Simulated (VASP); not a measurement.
The system is GaF.

```xyz
2
Lattice="0.0000 2.5770 2.5770 2.5770 0.0000 2.5770 2.5770 2.5770 0.0000" Properties=species:S:1:pos:R:3 pbc="T T T"
Ga    1.2885    1.2885    1.2885
F     0.0000    0.0000    0.0000
```

The cell was built by a generator and needn't be a form met in nature.

- Program: VASP 6.6.1
- Task: relaxation of cell and atoms
- Functional: revPBE
- Dispersion: D4
- Potentials or basis: VASP PAW PBE potentials, release 64 (Ga_d, F)
- Cutoff: 600 eV
- k mesh: 9 × 9 × 9
- Occupations: fermi-dirac, width 0.05 eV
- Spin: no spin polarisation

At the start: pressure 13.5 GPa; volume 17.11 Å³/atom.

Task: Where does the relaxation end?

Result: Over 8 steps the energy falls by 314.5 meV/atom and the volume is 22.53 Å³/atom (+31.7 %); space group F-43m (No. 216, to 0.05 Å).

Step by step:
| step | energy change (eV) | largest force (eV/Å) | pressure (GPa) | volume (Å³) |
| --- | --- | --- | --- | --- |
| 1 | 0.0000 | 0.0000 | 13.52 | 34.23 |
| 2 | -0.5676 | 0.0000 | 9.04 | 41.89 |
| 3 | 0.3113 | 0.0000 | -10.48 | 71.56 |
| 4 | -0.5881 | 0.0000 | -1.35 | 50.68 |
| 5 | -0.5999 | 0.0000 | -1.41 | 49.27 |
| 6 | -0.6284 | 0.0000 | -0.42 | 45.48 |
| 7 | -0.6272 | 0.0000 | 0.85 | 44.28 |
| 8 | -0.6290 | 0.0000 | -0.07 | 45.07 |

Final structure:
```
Ga F
1.0
     0.00000    2.82455    2.82455
     2.82455    0.00000    2.82455
     2.82455    2.82455    0.00000
Ga F
1 1
Cartesian
  1.4123 1.4123 1.4123
  0.0000 0.0000 0.0000
```

Caveat: the volume moved by over 15 % at a fixed basis, so the end points are rough; the PAW data sets were made with another functional, which shifts forces and pressure a little.

Cost: the revPBE+D4 cell relaxation behind this (2 atoms in its input) took 2.9 min on one MPI rank of AMD EPYC 7R13 (Zen 3). Launch command: `mpirun -np 1 vasp_std > vasp.out`. The host was shared, so the time is rough.
